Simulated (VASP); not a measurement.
**A VASP 6.6.1 relaxation on TePb**

INCAR

```
ISMEAR = -1
ISIF = 3
SIGMA = 0.02
EDIFFG = -5E-3
LREAL = .FALSE.
NBANDS = 17
NELM = 92
EDIFF = 1E-7
LWAVE = .FALSE.
ENCUT = 100
NSW = 30
LCHARG = .FALSE.
IBRION = 2
PREC = Accurate
LASPH = .TRUE.
GGA = CA
```

KPOINTS

```
KPOINTS created by Atomic Simulation Environment
0
Gamma
6 6 6
0 0 0
```

POSCAR

```
Pb Te
 1.0000000000000000
     0.0000000000000000    3.6654227788881641    3.6654227788881641
     3.6654227788881641   -0.0000000000000000    3.6654227788881641
     3.6654227788881641    3.6654227788881641   -0.0000000000000000
 Pb  Te
   1   1
Cartesian
 -0.0000000000000000 -0.0000000000000000 -0.0000000000000000
  1.8327113894440821  1.8327113894440821  1.8327113894440821
```

The recommended LDA PAW datasets give the neutral cell 20 valence electrons.

Command

```
mpirun -np 1 vasp_std
```

Task: Predict the outcome of this run.

Result: VASP stopped with an error.

OSZICAR

```
N       E                     dE             d eps       ncg     rms          rms(c)
DAV:   1     0.142228522184E+03    0.14223E+03   -0.31678E+03   669   0.259E+02
DAV:   2     0.895903623741E+02   -0.52638E+02   -0.48066E+02   733   0.883E+01
DAV:   3     0.882322887155E+02   -0.13581E+01   -0.13511E+01   569   0.163E+01
DAV:   4     0.882225116870E+02   -0.97770E-02   -0.97755E-02   682   0.148E+00
DAV:   5     0.882223967517E+02   -0.11494E-03   -0.11493E-03   578   0.137E-01    0.491E+01
DAV:   6     0.115804062756E+03    0.27582E+02   -0.41907E+01   546   0.452E+01    0.288E+01
DAV:   7     0.121394434381E+03    0.55904E+01   -0.13672E+01   550   0.211E+01    0.110E+01
DAV:   8     0.121485457029E+03    0.91023E-01   -0.78728E-01   559   0.495E+00    0.365E+00
DAV:   9     0.121492624869E+03    0.71678E-02   -0.52594E-02   552   0.110E+00    0.107E+00
DAV:  10     0.121492445764E+03   -0.17910E-03   -0.26231E-03   598   0.244E-01    0.191E-01
DAV:  11     0.121492624083E+03    0.17832E-03   -0.25093E-04   554   0.595E-02    0.232E-01
DAV:  12     0.121492634351E+03    0.10268E-04   -0.55073E-05   593   0.352E-02    0.352E-02
DAV:  13     0.121492633978E+03   -0.37319E-06   -0.87973E-07   556   0.409E-03    0.216E-02
DAV:  14     0.121492633021E+03   -0.95657E-06   -0.80452E-07   567   0.475E-03    0.687E-03
DAV:  15     0.121492632995E+03   -0.26915E-07   -0.24731E-07   338   0.150E-03
   1 F= 0.12149263E+03 E0= 0.12149263E+03  d E =0.121493E+03
```

Standard output (part)

```
POSCAR found type information on POSCAR PbTe
 POSCAR found :  2 types and       2 ions
 LDA part: xc-table for (Slater(with rela. corr.)+CA(PZ))
 , standard interpolation
 POSCAR, INCAR and KPOINTS ok, starting setup
 WAVECAR not read
 entering main loop
 curvature:   0.00 expect dE= 0.000E+00 dE for cont linesearch  0.000E+00
 search vector abs. value=  0.218E+05
 bond charge predicted
|     EEEEEEE  RRRRRR   RRRRRR   OOOOOOO  RRRRRR      ###     ###     ###     |
|     E        R     R  R     R  O     O  R     R     ###     ###     ###     |
|     E        R     R  R     R  O     O  R     R     ###     ###     ###     |
|     EEEEE    RRRRRR   RRRRRR   O     O  RRRRRR       #       #       #      |
|     E        R    R   R    R   O     O  R    R      ###     ###     ###     |
|     EEEEEEE  R     R  R     R  OOOOOOO  R     R     ###     ###     ###     |
|     Orbital orthonormalization failed in the inversion of matrix            |
|     LAPACK: Routine ZPOTRF failed! kpoint: 1 spin: 1                        |
|     Possible solutions for this issue are:                                  |
|     - Please check whether the atoms are too close to each other.           |
|     - Decreasing POTIM might help during relaxations or MDs.                |
|     - Deleting CHGCAR or WAVECAR if incompatible with the structure.        |
|     - Try calculating without symmetrizing (ISYM = 0 or ISYM = -1).         |
...
```

The fault: cutoff far too low.

Time and hardware: the VASP run behind this (2 atoms in its input) lasted 5.1 s of wall time on one MPI rank of Intel Xeon Platinum 8488C. The host was shared with other jobs, which can slow a run.
